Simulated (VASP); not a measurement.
# GdCl3 (P6_3/m) in VASP: single point with LDA+U

Aim: the single point of GdCl3 with LDA+U.

Everything below comes from runs of VASP 6.6.1. Logs are shortened: lines on timing, memory, paths and dates and some standing lists are left out, and cuts for length are marked.

### Step 1. The cell of the first run

It takes space group P6_3/m (No. 176, hexagonal). The conventional cell has a = 7.264 Å, b = 7.264 Å, c = 4.217 Å, α = 90.00°, β = 90.00°, γ = 120.00°. Gd (site symmetry -6) has 9 Cl at 2.86 to 2.87 Å within 3.8 Å. Within 3.8 Å of Cl (site symmetry m) lie 3 Gd at 2.86 to 2.87 Å and 8 Cl at 3.28 to 3.35 Å.

### Step 2. Single point, LDA+U, collinear spin, ferromagnetic start

Input file INCAR:

```
  PREC = Accurate
  ENCUT = 520
  EDIFF = 1E-6
  ISMEAR = 0
  SIGMA = 0.05
  LREAL = False
  LASPH = True
  NELM = 150
  ALGO = Normal
  ISIF = 2
  LWAVE = False
  LCHARG = True
  ISPIN = 2
  MAGMOM = 7 7 0 0 0 0 0 0
  LORBIT = 11
  LMAXMIX = 6
  LDAU = True
  LDAUTYPE = 2
  LDAUL = 3 -1
  LDAUU = 1 0
  LDAUJ = 0 0
  LDAUPRINT = 1
  GGA = CA
  LELF = True
  LVHAR = True
  NBANDS = 53
```

Input file KPOINTS:

```
regular mesh
0
Gamma
  3 3 5
```

Input file POSCAR:

```
GdCl3
1.0
    7.2643314200      0.0000000000      0.0000000000
   -3.6321657100      6.2910955500      0.0000000000
    0.0000000000      0.0000000000      4.2172747600
Gd Cl
2 6
Direct
    0.3333333333      0.6666666667      0.2500000000
    0.6666666667      0.3333333333      0.7500000000
    0.3858000000      0.3009000000      0.2500000000
    0.6991000000      0.0849000000      0.2500000000
    0.9151000000      0.6142000000      0.2500000000
    0.6142000000      0.6991000000      0.7500000000
    0.3009000000      0.9151000000      0.7500000000
    0.0849000000      0.3858000000      0.7500000000
```

Potentials or basis: VASP PAW PBE potentials, release 64 (Gd, Cl).

Command:

```
$ cat potpaw_PBE.64/Gd/POTCAR potpaw_PBE.64/Cl/POTCAR > POTCAR
$ mpirun -np 1 vasp_std > vasp.out
```

OUTCAR:

```text
PREC = Accurate
   ENCUT = 520
   EDIFF = 1E-6
   ISMEAR = 0
   LREAL = False
   LASPH = True
   NELM = 150
   ISIF = 2
   ISPIN = 2
   LORBIT = 11
   GGA = CA

 ion  position               nearest neighbor table
   1  0.333  0.667  0.250-   7 2.86   7 2.86   8 2.86   8 2.86   6 2.86   6 2.86   4 2.87   5 2.87
                             3 2.87
   2  0.667  0.333  0.750-   4 2.86   4 2.86   5 2.86   5 2.86   3 2.86   3 2.86   7 2.87   8 2.87
                             6 2.87
   3  0.386  0.301  0.250-   2 2.86   2 2.86   1 2.87
   4  0.699  0.085  0.250-   2 2.86   2 2.86   1 2.87
   5  0.915  0.614  0.250-   2 2.86   2 2.86   1 2.87
   6  0.614  0.699  0.750-   1 2.86   1 2.86   2 2.87
   7  0.301  0.915  0.750-   1 2.86   1 2.86   2 2.87
   8  0.085  0.386  0.750-   1 2.86   1 2.86   2 2.87

  LATTYP: Found a hexagonal cell.
 ALAT       =     7.2643314200
 C/A-ratio  =     0.5805454785

  Lattice vectors:

 A1 = (   7.2643314200,   0.0000000000,   0.0000000000)
 A2 = (  -3.6321657100,   6.2910955500,   0.0000000000)
 A3 = (   0.0000000000,   0.0000000000,   4.2172747600)

Analysis of symmetry for initial positions (statically):
=====================================================================
 Subroutine PRICEL returns:
 Original cell was already a primitive cell.

 Routine SETGRP: Setting up the symmetry group for a
 hexagonal supercell.

 Subroutine GETGRP returns: Found 12 space group operations
 (whereof  6 operations were pure point group operations)
 out of a pool of 24 trial point group operations.

The static configuration has the point symmetry S_6 .
 The point group associated with its full space group is C_6h.

Analysis of symmetry for dynamics (positions and initial velocities):
=====================================================================
 Subroutine PRICEL returns:
 Original cell was already a primitive cell.

 Routine SETGRP: Setting up the symmetry group for a
 hexagonal supercell.

 Subroutine GETGRP returns: Found 12 space group operations
 (whereof  6 operations were pure point group operations)
 out of a pool of 24 trial point group operations.

The dynamic configuration has the point symmetry S_6 .
 The point group associated with its full space group is C_6h.

Analysis of structural, dynamic, and magnetic symmetry:
=====================================================================
 Subroutine PRICEL returns:
 Original cell was already a primitive cell.

 Routine SETGRP: Setting up the symmetry group for a
 hexagonal supercell.

 Subroutine GETGRP returns: Found 12 space group operations
 (whereof  6 operations were pure point group operations)
 out of a pool of 24 trial point group operations.

The overall configuration has the point symmetry S_6 .
 The point group associated with its full space group is C_6h.

[... 200 lines left out ...]
  0.0050  0.0000 -0.0000  0.0000 -0.0000 -0.0000  0.0165

 occupancies and eigenvectors

  o =  0.0047  v =  0.0000  0.0000  0.0000  0.0000  0.0000  0.0000  0.0000  0.9202 -0.0000  0.0000  0.0000 -0.0000 -0.0000 -0.3915      0.0000  0.0000  0.0000  0.0000  0.0000  0.0000  0.0000  0.0000  0.0000  0.0000  0.0000  0.0000  0.0000  0.0000
  o =  0.0053  v =  0.0000  0.0000  0.0000  0.0000  0.0000  0.0000  0.0000  0.0000 -0.0000 -0.0000 -1.0000 -0.0000 -0.0000  0.0000      0.0000  0.0000  0.0000  0.0000  0.0000  0.0000  0.0000  0.0000  0.0000  0.0000  0.0000  0.0000  0.0000  0.0000
  o =  0.0121  v =  0.0000  0.0000  0.0000  0.0000  0.0000  0.0000  0.0000  0.0000  0.9959  0.0000  0.0000 -0.0000 -0.0907  0.0000      0.0000  0.0000  0.0000  0.0000  0.0000  0.0000  0.0000  0.0000  0.0000  0.0000  0.0000  0.0000  0.0000  0.0000
  o =  0.0121  v =  0.0000  0.0000  0.0000  0.0000  0.0000  0.0000  0.0000  0.0000  0.0907 -0.0000 -0.0000  0.0000  0.9959  0.0000      0.0000  0.0000  0.0000  0.0000  0.0000  0.0000  0.0000  0.0000  0.0000  0.0000  0.0000  0.0000  0.0000  0.0000
  o =  0.0176  v =  0.0000  0.0000  0.0000  0.0000  0.0000  0.0000  0.0000  0.0000 -0.0000  1.0000  0.0000 -0.0000  0.0000  0.0000      0.0000  0.0000  0.0000  0.0000  0.0000  0.0000  0.0000  0.0000  0.0000  0.0000  0.0000  0.0000  0.0000  0.0000
  o =  0.0176  v =  0.0000  0.0000  0.0000  0.0000  0.0000  0.0000  0.0000 -0.0000 -0.0000 -0.0000  0.0000 -1.0000  0.0000 -0.0000      0.0000  0.0000  0.0000  0.0000  0.0000  0.0000  0.0000  0.0000  0.0000  0.0000  0.0000  0.0000  0.0000  0.0000
  o =  0.0187  v =  0.0000  0.0000  0.0000  0.0000  0.0000  0.0000  0.0000 -0.3915  0.0000  0.0000 -0.0000  0.0000  0.0000 -0.9202      0.0000  0.0000  0.0000  0.0000  0.0000  0.0000  0.0000  0.0000  0.0000  0.0000  0.0000  0.0000  0.0000  0.0000
  o =  0.9894  v =  0.0000 -0.0000 -0.0000 -1.0000  0.0000 -0.0000 -0.0000  0.0000  0.0000  0.0000  0.0000  0.0000  0.0000  0.0000      0.0000  0.0000  0.0000  0.0000  0.0000  0.0000  0.0000  0.0000  0.0000  0.0000  0.0000  0.0000  0.0000  0.0000
  o =  0.9894  v =  0.9268  0.0000  0.0000  0.0000 -0.0000  0.0000 -0.3755  0.0000  0.0000  0.0000  0.0000  0.0000  0.0000  0.0000      0.0000  0.0000  0.0000  0.0000  0.0000  0.0000  0.0000  0.0000  0.0000  0.0000  0.0000  0.0000  0.0000  0.0000
  o =  0.9903  v = -0.0000  0.0465 -0.0000  0.0000  0.0000 -0.9989 -0.0000  0.0000  0.0000  0.0000  0.0000  0.0000  0.0000  0.0000      0.0000  0.0000  0.0000  0.0000  0.0000  0.0000  0.0000  0.0000  0.0000  0.0000  0.0000  0.0000  0.0000  0.0000
  o =  0.9903  v =  0.0000 -0.9989  0.0000  0.0000 -0.0000 -0.0465  0.0000  0.0000  0.0000  0.0000  0.0000  0.0000  0.0000  0.0000      0.0000  0.0000  0.0000  0.0000  0.0000  0.0000  0.0000  0.0000  0.0000  0.0000  0.0000  0.0000  0.0000  0.0000
  o =  0.9910  v = -0.0000 -0.0000 -1.0000  0.0000 -0.0000  0.0000 -0.0000  0.0000  0.0000  0.0000  0.0000  0.0000  0.0000  0.0000      0.0000  0.0000  0.0000  0.0000  0.0000  0.0000  0.0000  0.0000  0.0000  0.0000  0.0000  0.0000  0.0000  0.0000
  o =  0.9910  v = -0.0000  0.0000  0.0000 -0.0000 -1.0000 -0.0000 -0.0000  0.0000  0.0000  0.0000  0.0000  0.0000  0.0000  0.0000      0.0000  0.0000  0.0000  0.0000  0.0000  0.0000  0.0000  0.0000  0.0000  0.0000  0.0000  0.0000  0.0000  0.0000
  o =  0.9911  v =  0.3755  0.0000 -0.0000 -0.0000 -0.0000 -0.0000  0.9268  0.0000  0.0000  0.0000  0.0000  0.0000  0.0000  0.0000      0.0000  0.0000  0.0000  0.0000  0.0000  0.0000  0.0000  0.0000  0.0000  0.0000  0.0000  0.0000  0.0000  0.0000

 number of electron      77.9999985 magnetization      13.9999987

 Free energy of the ion-electron system (eV)
  ---------------------------------------------------
  ext. energy  EPLUGINS =         0.00000000
  ---------------------------------------------------
  free energy    TOTEN  =       -55.49744699 eV

  energy without entropy =      -55.49744699  energy(sigma->0) =      -55.49744699

 E-fermi :   1.1287     XC(G=0):  -9.7218

 val. band max:        0.8372907185   @ k =   0.0000   0.0000   0.0000
 cond. band min:       3.0455171047   @ k =   0.0000   0.0000   0.4000
 fundamental gap:      2.2082263863
 Fermi energy:         1.1287215315

 spin component 1

 k-point     1 :       0.0000    0.0000    0.0000
  band No.  band energies     occupation
      1     -42.4503      1.00000
      2     -42.4482      1.00000
      3     -20.0188      1.00000
      4     -20.0188      1.00000
      5     -19.9536      1.00000
      6     -19.9536      1.00000
[... 475 lines left out ...]
     50       6.2404      0.00000
     51       6.4187      0.00000
 Fermi energy:         1.1287215315

 spin component 2

 k-point     1 :       0.0000    0.0000    0.0000
  band No.  band energies     occupation
      1     -39.5927      1.00000
      2     -39.5896      1.00000
      3     -18.0210      1.00000
      4     -18.0210      1.00000
      5     -17.9104      1.00000
      6     -17.9104      1.00000
[... 475 lines left out ...]
     50       6.9799      0.00000
     51       7.1375      0.00000
 [bands above 51 left out]

------------------------ aborting loop because EDIFF is reached ----------------------------------------

  FORCE on cell =-STRESS in cart. coord.  units (eV):
  Direction    XX          YY          ZZ          XY          YZ          ZX
  --------------------------------------------------------------------------------------
  -------------------------------------------------------------------------------------
  Total       -4.7807701     -4.7807701     -6.4210371      0.0000001      0.0000000      0.0000000
  in kB      -39.7424478    -39.7424478    -53.3779556      0.0000005      0.0000000      0.0000000
  external PRESSURE =     -44.2876170 kB  Pullay stress =       0.0000000 kB

 VOLUME and BASIS-vectors are now :
 -----------------------------------------------------------------------------
  energy-cutoff  :      520.00
  volume of cell :      192.73
      direct lattice vectors                 reciprocal lattice vectors
     7.264331420  0.000000000  0.000000000     0.137658918  0.079477413  0.000000000
    -3.632165710  6.291095550  0.000000000     0.000000000  0.158954826  0.000000000
     0.000000000  0.000000000  4.217274760     0.000000000  0.000000000  0.237119955

 POSITION                                       TOTAL-FORCE (eV/Angst)
 -----------------------------------------------------------------------------------
     -0.00000      4.19406      1.05432        -0.000000     -0.000000     -0.000000
      3.63217      2.09703      3.16296        -0.000000     -0.000000     -0.000000
      1.70966      1.89299      1.05432         0.208586      0.218983     -0.000000
      4.77012      0.53411      1.05432        -0.293938      0.071150     -0.000000
      4.41671      3.86399      1.05432         0.085351     -0.290132      0.000000
      1.92251      4.39810      3.16296        -0.208586     -0.218983      0.000000
     -1.13796      5.75698      3.16296         0.293938     -0.071150     -0.000000
     -0.78455      2.42710      3.16296        -0.085351      0.290132      0.000000
 -----------------------------------------------------------------------------------
    total drift:                               -0.000001      0.000001     -0.000000

  FREE ENERGIE OF THE ION-ELECTRON SYSTEM (eV)
  ---------------------------------------------------
  free  energy   TOTEN  =       -55.4974469893 eV

  energy  without entropy=      -55.4974469893  energy(sigma->0) =      -55.49744699

 total charge

# of ion       s       p       d       f       tot
--------------------------------------------------
    1        2.010   5.591   0.393   7.013  15.007
    2        2.010   5.591   0.393   7.013  15.007
    3        1.583   3.492   0.000   0.000   5.075
    4        1.583   3.492   0.000   0.000   5.075
    5        1.583   3.492   0.000   0.000   5.075
    6        1.583   3.492   0.000   0.000   5.075
    7        1.583   3.492   0.000   0.000   5.075
    8        1.583   3.492   0.000   0.000   5.075
--------------------------------------------------
tot         13.519  32.132   0.787  14.027  60.465

 magnetization (x)

# of ion       s       p       d       f       tot
--------------------------------------------------
    1       -0.004  -0.064   0.044   6.840   6.815
    2       -0.004  -0.064   0.044   6.840   6.815
    3       -0.000  -0.004   0.000   0.000  -0.004
    4       -0.000  -0.004   0.000   0.000  -0.004
    5       -0.000  -0.004   0.000   0.000  -0.004
    6       -0.000  -0.004   0.000   0.000  -0.004
    7       -0.000  -0.004   0.000   0.000  -0.004
    8       -0.000  -0.004   0.000   0.000  -0.004
--------------------------------------------------
tot         -0.010  -0.153   0.088  13.679  13.604
```

Run time: 4.7 min. Hardware: 1 thread of Intel Xeon Platinum 8488C (Sapphire Rapids), shared host; peak memory 0.34 GiB.

What came out:

```
Free energy                                           : -55.4974 eV
Pressure                                              : -4.4 GPa
Largest force                                         : 0.302 eV/Å
Band gap on the k mesh                                : 2.21 eV (least direct gap 2.25 eV)
Net moment                                            : 14.00 μB per cell
Site moments                                          : Gd +6.82; Cl -0.00 μB
Valence electrons inside the program's atomic spheres : Gd 15.01; Cl 5.08
```

Forces on the atoms (eV/Å):
```
Gd   0.000  0.000  0.000
Gd   0.000  0.000  0.000
Cl   0.209  0.219  0.000
Cl  -0.294  0.071  0.000
Cl   0.085 -0.290  0.000
Cl  -0.209 -0.219  0.000
Cl   0.294 -0.071  0.000
Cl  -0.085  0.290  0.000
```

Levels at points of the mesh, in eV from the valence-band top:
Spin up:
```
           k point  band 42  band 43  band 44  band 45  band 46  band 47  band 48  band 49  band 50  band 51
(0.00, 0.00, 0.00)    -0.89    -0.50    -0.13    -0.04    -0.04     4.12     4.47     4.47     5.21     5.21
```
Spin down:
```tsv
k point	band 29	band 30	band 31	band 32	band 33	band 34	band 35	band 36
(0.00, 0.00, 0.00)	-0.46	-0.10	0.00	0.00	2.25	2.25	2.25	2.25
```

Eigenvalues of the final occupation matrices:
| site | spin | trace | eigenvalues |
| --- | --- | --- | --- |
| site 1 f | 1 | 6.93 | 0.99 0.99 0.99 0.99 0.99 0.99 0.99 |
| site 1 f | 2 | 0.09 | 0.00 0.01 0.01 0.01 0.02 0.02 0.02 |
| site 2 f | 1 | 6.93 | 0.99 0.99 0.99 0.99 0.99 0.99 0.99 |
| site 2 f | 2 | 0.09 | 0.00 0.01 0.01 0.01 0.02 0.02 0.02 |

Caveat: the cell stands under tension; the PAW data sets were made with another functional, which shifts forces and pressure a little; spin-orbit coupling is left out, which moves the levels of the heavy elements.
